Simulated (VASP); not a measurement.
A 71-atom supercell of SiC (4h) holds C vacancy in charge state +1. It is relaxed twice with PBE, with the total moment held at 1 and at 3 μB, and the energies are single points at the level below on these fixed structures. Level of theory: HSE06 screened hybrid, VASP's PBE PAW potentials (set 64) (plane waves; VASP 6.6.1). Numerical set-up: PREC = Normal, LREAL = Auto, ISYM = 0, NELECT = 283.0, EDIFF = 1E-5, 400 eV cut-off, 1×1×1 Γ-centred mesh, Gaussian smearing of 0.050 eV, potentials Si C.

The cell is charged, with a uniform compensating background. The supercell is sampled at Γ alone, which is coarse: total energies, pressure and levels can be off, energies of defects by several tenths of an eV.

**Question.** Which spin state lies lower, and by how much?

**Answer.** The state with 1 μB lies lower, by 2.80 eV.

The cell is a supercell with a defect, built from SiC (4h). The cell's shape and the atoms' positions come from PBE relaxations.
